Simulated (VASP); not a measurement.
Write the native input for VASP 6.6.1 that does the following.

```
Task                   : molecular dynamics
Functional             : BLYP
Potentials or basis    : VASP PAW PBE potentials, release 54 (Ga_d, Mo_sv, Cl)
Cutoff                 : 420 eV
k mesh                 : 1 × 1 × 2
Occupations            : gaussian, width 0.1 eV
Spin                   : no spin polarisation
Supercell matrix       : [2, 0, 0, 0, 2, 0, 0, 0, 1]
Temperature            : 500
Further INCAR settings : PREC = Normal; LREAL = Auto; ALGO = Fast; EDIFF = 1e-05; ISYM = 0; IBRION = 0; POTIM = 1; NSW = 30
```

The structure of Ga3Mo3Cl lies in POSCAR:

```
Ga3Mo3Cl
1.0
    9.4363100000     -0.1148120000     -0.1904160000
   -0.1148120000      9.8467780000      0.2411960000
   -0.0952080000      0.1205980000      4.8268860000
Ga Mo Cl
12 12 4
Direct
    0.0000000000      0.2500000000      0.0000000000
    0.0000000000      0.7500000000      0.0000000000
    0.5000000000      0.2500000000      0.0000000000
    0.5000000000      0.7500000000      0.0000000000
    0.0000000000      0.0000000000      0.5000000000
    0.0000000000      0.5000000000      0.5000000000
    0.5000000000      0.0000000000      0.5000000000
    0.5000000000      0.5000000000      0.5000000000
    0.2500000000      0.0000000000      0.0000000000
    0.2500000000      0.5000000000      0.0000000000
    0.7500000000      0.0000000000      0.0000000000
    0.7500000000      0.5000000000      0.0000000000
    0.2500000000      0.0000000000      0.5000000000
    0.2500000000      0.5000000000      0.5000000000
    0.7500000000      0.0000000000      0.5000000000
    0.7500000000      0.5000000000      0.5000000000
    0.2500000000      0.2500000000      0.0000000000
    0.2500000000      0.7500000000      0.0000000000
    0.7500000000      0.2500000000      0.0000000000
    0.7500000000      0.7500000000      0.0000000000
    0.0000000000      0.2500000000      0.5000000000
    0.0000000000      0.7500000000      0.5000000000
    0.5000000000      0.2500000000      0.5000000000
    0.5000000000      0.7500000000      0.5000000000
    0.2500000000      0.2500000000      0.5000000000
    0.2500000000      0.7500000000      0.5000000000
    0.7500000000      0.2500000000      0.5000000000
    0.7500000000      0.7500000000      0.5000000000
```

The cell was built by a generator and needn't be a form met in nature.

The cell isn't the ideal one: cell strained at random at fixed volume.

The input as run:

INCAR

```
  AGGAC = 1.0
  AGGAX = 1.0
  ALDAC = 0.0
  ALDAX = 1.0
  ALGO = Fast
  EDIFF = 1E-5
  ENCUT = 420
  GGA = B5
  IBRION = 0
  ISIF = 2
  ISMEAR = 0
  ISYM = 0
  LASPH = T
  LCHARG = F
  LREAL = Auto
  LWAVE = F
  MDALGO = 2
  NELM = 100
  NELMIN = 4
  NSW = 30
  POTIM = 1
  PREC = Normal
  RANDOM_SEED = 717193 0 0
  SIGMA = 0.1
  SMASS = 0
  TEBEG = 500
  TEEND = 500
```

KPOINTS

```
k-points
0
Gamma
  1 1 2
```

Potentials or basis: VASP PAW PBE potentials, release 54 (Ga_d, Mo_sv, Cl).

Command:

```bash
$ cat potpaw_PBE.54/Ga_d/POTCAR potpaw_PBE.54/Mo_sv/POTCAR potpaw_PBE.54/Cl/POTCAR > POTCAR
$ mpirun -np 1 vasp_std > vasp.out
```

It took 49 min on 1 thread of Intel(R) Xeon(R) Platinum 8559C (Emerald Rapids) (shared host), peak memory 0.43 GiB.
